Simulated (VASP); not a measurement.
OSZICAR of a VASP run on CsBr (CsCl type):

**OSZICAR**
```
       N       E                     dE             d eps       ncg     rms          rms(c)
DAV:   1    -0.748637423323E+01   -0.74864E+01   -0.38510E-01   240   0.537E+00    0.106E+00
DAV:   2    -0.748930248288E+01   -0.29282E-02   -0.80666E-03   252   0.624E-01    0.675E-01
DAV:   3    -0.748847730609E+01    0.82518E-03   -0.78548E-04   256   0.207E-01    0.402E-01
DAV:   4    -0.748822741491E+01    0.24989E-03   -0.35351E-04   256   0.130E-01    0.238E-01
DAV:   5    -0.748816768725E+01    0.59728E-04   -0.90701E-05   260   0.669E-02    0.141E-01
DAV:   6    -0.748815104882E+01    0.16638E-04   -0.17377E-05   256   0.336E-02    0.832E-02
DAV:   7    -0.748814660168E+01    0.44471E-05   -0.39996E-06   264   0.187E-02    0.489E-02
DAV:   8    -0.748814605184E+01    0.54984E-06   -0.11701E-06   152   0.115E-02
   1 F= -.74881461E+01 E0= -.74881461E+01  d E =-.535005E-15
```

Problem. Which electronic solver shows in the log?

Solution. It is blocked Davidson (ALGO = Normal, or the opening steps of other solvers). The INCAR had ALGO = Normal.

Problem. Can the final energy be trusted as converged?

Solution. Self-consistency was reached. It stopped with EDIFF = 1E-6, NELM = 60 (PBE0 hybrid, plane waves, VASP's PBE PAW potentials (set 64)).

The compound is CsBr in the CsCl type structure. This cell is one point of a volume scan, at 0.91 of the reference volume. The cell's shape comes from a PBE relaxation.
